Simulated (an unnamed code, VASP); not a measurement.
# Si5C3: VASP beside the unnamed code, part 2 of 2

One calculation is typed for both programs; each brings its own data sets. How far apart do they land? The cell is generated by rule, not measured, and may not be a known phase. The cell is taken from a series of runs on this material, whose earlier steps may have relaxed, scaled, displaced or heated it; both programs get it as it stands.

VASP 6.6.1 and the unnamed code.

So far: Set-up; VASP: relaxation of cell and atoms, LDA.

The structure was built from a prototype and need not be the compound's stable phase.

## 3. The unnamed code: relaxation of cell and atoms, LDA

Level of this step: the unnamed code beside VASP: Kohn-Sham DFT, plane waves, LDA (unnamed code).

The unnamed code runs on its PAW soft_1 files.

The same cell, functional (in two slightly different forms), mesh and smearing now go to the unnamed code, which takes its cutoff from its data sets.

Contents of input.yaml:

```yaml
crystal:
  lattice:
    - [4.3861165059, -0.2969768436, 0.0]
    - [-0.2969768436, 4.3861165059, 0.0]
    - [0.0, 0.0, 5.0422904191]
  atoms:
    - { symbol: C, position: [0.0244729959, 0.0244729959, 0.0178448177] }
    - { symbol: C, position: [0.4755270041, 0.4755270041, 0.0178448177] }
    - { symbol: C, position: [0.25, 0.25, 0.186071707] }
    - { symbol: Si, position: [0.4614940833, 0.0385059167, 0.4576450252] }
    - { symbol: Si, position: [0.0385059167, 0.4614940833, 0.4576450252] }
    - { symbol: Si, position: [0.75, 0.75, 0.2233303927] }
    - { symbol: Si, position: [0.75, 0.25, 0.8198091073] }
    - { symbol: Si, position: [0.25, 0.75, 0.8198091073] }
kpoints:
  mp_grid: { grid: [6, 6, 6] }
hamiltonian:
  xc: lda
  pseudopotentials: { kind: paw, paw: { folder: soft_1 }, xc_functional: pbe }
scf:
  occupations: { method: gaussian, width: 0.02 }
output:
  forces: true
  stress: true
  eigenvalues: true
relax:
  adjacent_minimum: "off"
  f_tol: 0.001
  max_steps: 60
  cell: { stress_tol: 0.01 }
```

The run is started by

```console
> dft run input.yaml --threads 4 --pin off --max-ram 16384MiB --backend cpu --events-out ev --progress --plain --runs-dir out
```

Numbers of over 12 decimals in the logs are rounded to 6 here.

The program printed:

```text
Engine: dft, aarch64-unknown-linux-gnu
Pseudopotentials: kind: paw
Pseudopotential: C, paw, valence charge 4, recommended cutoff 420 eV (normal), soft_1/C.paw
Pseudopotential: Si, paw, valence charge 4, recommended cutoff 420 eV (normal), soft_1/Si.paw
Functional definition: SPW92
  exchange = slater_x
  correlation = pw_c
Crystal: 8 atoms, lattice volume = 96.559 Å³
Basis set: ecut = 420 eV, 1899 PW (Γ)
Bands: 24, of which v1, the nominal top of the filled ones, is band 16 counted from 1 (15 counted from 0)
Symmetry: 4 space group operations
Space group: Cmm2 (ITA 35), of the structure as read, at distance tolerance 4.6e-5 Å
k-points: 52 of 216 (time reversal used)
Non-local potential: C, projectors of the file, l = 0: 2, l = 1: 2, l = 2: 1
Non-local potential: Si, projectors of the file, l = 0: 2, l = 1: 2, l = 2: 1
PAW form: soft (Blöchl's): semilocal exchange-correlation on the pseudo side does not see the compensation charge
PAW frozen core: C, regenerated for the run's functional, and the local potential with it (the file was generated under x = pbe(κ = 0.804, μ = 0.219515), c = pbe(β = 0.066725))
PAW frozen core: Si, regenerated for the run's functional, and the local potential with it (the file was generated under x = pbe(κ = 0.804, μ = 0.219515), c = pbe(β = 0.066725))
PAW one-centre angular grid: C, 110 points (default); XC on 64 Gauss nodes
PAW one-centre angular grid: Si, 110 points (default); XC on 64 Gauss nodes
Initial density: superposition of atomic densities (chi_scale 0.1, normalization cell, long waves kept (reshape's long-wave potential 0.12 eV rms))
Initial wavefunctions: pseudopotential atomic-orbital guess
Functional: x = slater, c = lda
SCF iter   1: F=—  HF=-3770.731651 eV  |F-HF|=—  |Δ(HF+E_count)|=         —  Δρ=7.95e-2  dr2=6.51e0  ethr=3.10e-3  ⟨swp⟩=7.5  Hψ=7597  notcnv=0
preconditioner: auto → Kerker (q_TF=auto, 2.270 Å⁻¹)  [metal: Δε(μ)=0.024 eV  Ē_g=10.321 eV  σ=0.020 eV  W_gap=0.47  n_scr=18 (ndim 8)  ℏωp=21.4 eV  f_vac=0.000  D(μ)=6.62/eV (n_scr^D=72)]
SCF iter   2: F=—  HF=-3769.146533 eV  |F-HF|=—  |Δ(HF+E_count)|=    1.59e0  Δρ=3.87e-2  dr2=1.47e0  ethr=3.10e-3  ⟨swp⟩=2.8  Hψ=2917  notcnv=0  defer=134
preconditioner: auto → Resta (q_TF=auto, 2.270 Å⁻¹)  ε∞=5.5  [insulator: Δε(μ)=0.027 eV  Ē_g=10.107 eV  σ=0.020 eV  W_gap=0.66  n_scr=18 (ndim 8)  ℏωp=21.4 eV  f_vac=0.000  D(μ)=4.86/eV (n_scr^D=40)  ε∞_Penn≈5.5]
SCF iter   3: F=—  HF=-3768.677270 eV  |F-HF|=—  |Δ(HF+E_count)|=   4.69e-1  Δρ=9.34e-3  dr2=9.90e-2  ethr=3.10e-3  ⟨swp⟩=2.8  Hψ=2161  notcnv=0  defer=134
SCF iter   4: F=—  HF=-3768.651381 eV  |F-HF|=—  |Δ(HF+E_count)|=   2.59e-2  Δρ=2.00e-3  dr2=3.55e-3  ethr=3.09e-4  ⟨swp⟩=3.0  Hψ=2328  notcnv=0  defer=136
SCF iter   5: F=—  HF=-3768.651235 eV  |F-HF|=—  |Δ(HF+E_count)|=   1.46e-4  Δρ=5.45e-4  dr2=3.18e-4  ethr=1.11e-5  ⟨swp⟩=2.6  Hψ=2053  notcnv=0  defer=134
SCF iter   6: F=—  HF=-3768.651215 eV  |F-HF|=—  |Δ(HF+E_count)|=   2.01e-5  Δρ=2.19e-4  dr2=5.30e-5  ethr=9.94e-7  ⟨swp⟩=2.0  Hψ=1928  notcnv=0  defer=134
SCF iter   7: F=—  HF=-3768.651206 eV  |F-HF|=—  |Δ(HF+E_count)|=   9.42e-6  Δρ=4.12e-5  dr2=1.56e-6  ethr=1.66e-7  ⟨swp⟩=2.0  Hψ=1971  notcnv=0  defer=134
SCF iter   8: F=-3768.651206 eV  HF=-3768.651206 eV  |F-HF|=4.10e-9  |Δ(HF+E_count)|=   1.57e-7  Δρ=7.83e-6  dr2=6.61e-8  ethr=3.13e-10  ⟨swp⟩=10.8  Hψ=7424  notcnv=0
SCF 1 converged in 8 iterations: F = -3768.651206 eV  dr2 = 6.61e-8
  greatest PAW one-centre occupation: 0.642 electrons in one spin orbital (limit 2), on the C atom at site 2 (counted from 0), in its partial waves of l = 0
relax step   1: F+E_penalty+E_count = -3768.65120583 eV  Δ(F+E_penalty+E_count) = +0.000e0 eV  max|allowed force component| = 6.116e-4 eV/Å  Δτ_max = 0.0000 Å  P = +0.010 GPa  Ω = 96.559 Å³  (8 SCF iters, dr2 threshold 1.00e-7 eV, accepted)
[...]
relax step   2: F+E_penalty+E_count = -3768.65120333 eV  Δ(F+E_penalty+E_count) = +2.507e-6 eV  max|allowed force component| = 4.621e-4 eV/Å  Δτ_max = 0.0000 Å  P = +0.004 GPa  Ω = 96.562 Å³  energy of the carried Pulay correction = -2.695e-6 eV  (4 SCF iters, dr2 threshold 3.48e-10 eV, accepted)
[...]
relax step   3: F+E_penalty+E_count = -3768.65120333 eV  Δ(F+E_penalty+E_count) = -1.046e-10 eV  max|allowed force component| = 4.625e-4 eV/Å  Δτ_max = 0.0000 Å  P = +0.004 GPa  Ω = 96.562 Å³  stress off target by 4.80e-3 GPa  SCF on the basis re-selected at this cell (its energy is not comparable with the rows above)  (7 SCF iters)
basis re-selected at this cell: Δ(F+E_penalty+E_count) = -1.046e-10 eV, ΔP = +0.000 GPa vs the last step (what re-selecting the basis moved, of the pressure what is left beyond the Pulay correction that the steps carried, after the strain that the cell walked since its last selection, with what the two solves' SCF thresholds leave and, on support functions, any second-order correction that the steps lacked; it is no  [...]
SCF converged after 7 iterations
Free energy (F): -3768.651203 eV
Harris-Foulkes:  -3768.651203 eV  (|F-HF|=9.09e-13)
Internal energy: -3768.649661 eV  (E = F + TS)
E sigma→0 (E₀):  -3768.650432 eV
Entropy (-TS):   -0.001542 eV (-0.193 meV/atom)
Fermi energy:    10.202296 eV
--- Per-component energies (eV) ---
  E_band       = 93.733183
  E_kinetic    = 476.962936
  E_local      = -422.421526  (includes V_loc(G=0)·N_el)
  E_nonlocal   = 190.923890
  E_hartree    = 152.020564
  E_xc         = -425.772256
  E_vxc        = -420.927087  (∫ρ·V_xc dr)
  E_paw        = -2701.502552  (= ΣΔE_a)
  E_vpaw       = -34.846363  (= ΣTr[D̂ρ^β])
  E_aug_tail   = 0.000224  (compensation charges beyond the density's cutoff)
  E_ewald      = -1039.471093
  E_core_change = 0.610151  (= ΣΔE_core)
  E_smearing   = -0.001542  (= −TS)
  E_closure    = -0.000000  (closes the sum)
  Σ components = -3768.651203   (vs F -3768.651203, Δ=0.00e0)
--- Forces (eV/Å), atoms counted from 1 ---
  atom   1  C     -0.00013342    -0.00013342    -0.00013778
  atom   2  C      0.00013342     0.00013342    -0.00013778
  atom   3  C      0.00000000     0.00000000    -0.00046279
  atom   4  Si     0.00012081    -0.00012081     0.00033739
  atom   5  Si    -0.00012081     0.00012081     0.00033739
  atom   6  Si    -0.00000000    -0.00000000     0.00017124
  atom   7  Si    -0.00000000    -0.00000000    -0.00005500
  atom   8  Si     0.00000000    -0.00000000    -0.00005500
  max |Σ_I F_I| component: 2.33e-6 eV/Å
--- Stress (GPa, compression-positive) ---
        0.003250      -0.000563       0.000000
       -0.000563       0.003250       0.000000
        0.000000       0.000000       0.004803
  P = ⅓ Tr σ = 0.0038 GPa (0.038 kbar)
--- Band table (eV; the first three rows and the last of 52) ---
  k-point 0: bands = [... 12 lower, 6.3435, 8.6809, 9.1303, 9.1682, 9.8891, 9.9348, 9.9884, 10.3391, ... 4 higher]
  k-point 1: bands = [... 12 lower, 6.2946, 7.9226, 9.1622, 9.5119, 10.2890, 10.4359, 10.6121, 10.6982, ... 4 higher]
  k-point 2: bands = [... 12 lower, 6.2320, 6.5349, 8.6544, 9.8789, 11.4703, 11.6717, 11.8230, 12.0445, ... 4 higher]
  k-point 51: bands = [... 12 lower, 7.6361, 7.6961, 8.3389, 9.2255, 10.4321, 11.9603, 12.5117, 13.4306, ... 4 higher]
--- Relaxed structure (2 steps of the walk, 2 accepted, 1 SCFs on fresh bases) ---
  F+E_penalty+E_count = -3768.65120333 eV   max|allowed force component| = 4.625e-4 eV/Å   (the final SCF, on the basis selected at the relaxed cell)
  cell:  # Å, volume = 96.5622 Å³
    - [4.386153, -0.296977, 0]
    - [-0.296977, 4.386153, 0]
    - [0, 0, 5.042376]
  atoms:
    - { symbol: C, position: [0.024470, 0.024470, 0.017844] }
    - { symbol: C, position: [0.475530, 0.475530, 0.017844] }
    - { symbol: C, position: [0.250000, 0.250000, 0.186067] }
    - { symbol: Si, position: [0.461493, 0.038507, 0.457647] }
    - { symbol: Si, position: [0.038507, 0.461493, 0.457647] }
    - { symbol: Si, position: [0.750000, 0.750000, 0.223332] }
    - { symbol: Si, position: [0.75, 0.250000, 0.819809] }
    - { symbol: Si, position: [0.250000, 0.75, 0.819809] }
```

Wall time 10 s (4 threads of Arm Neoverse V1, shared host); peak memory 0.41 GiB.

## 4. Side by side

Known differences besides the potentials themselves: the two LDA forms differ slightly; the cutoff is 420 eV in the unnamed code and 600 eV in VASP; VASP's log shows a relativistic correction to its local exchange, the unnamed code's none; the unnamed code adds a Pulay correction to the stress that steers its cell, VASP none. Total energies have different zeros and are not compared.

Compared:

| quantity | unnamed code | VASP | difference |
| --- | --- | --- | --- |
| volume (Å³) | 96.56 | 96.65 | -0.09 % |
| edge a after relaxation, in the typed setting (Å) | 4.396 | 4.398 | -0.03 % |
| edge c after relaxation, in the typed setting (Å) | 5.042 | 5.044 | -0.03 % |

## 5. Outcome

```yaml
difference_in_volume_relaxation_of_cell_and_atoms_lda: -0.091 %
```

What this shows: The difference in volume is -0.091 % (relaxation of cell and atoms, LDA), within the 1.2 % picked in this series as the mark of a large difference, as far as the stopping tolerances let one tell. How closely two codes agree says nothing of how well the functional describes the real material.

[Lines on the potential files, build, host, timing and source positions are cut from VASP's logs without a mark.]

[Logs are printed without paths, hosts, clocks, repeated set-up lines and the standing remarks that a program may print on its own settings, such as how far it seeks lower states.]

[Hosts, paths, dates, database ids (printed as entryN), source tags and the programs' standing remarks are cut or masked in the printed files.]

[VASP runs that did not converge can be left out without a line of their own.]
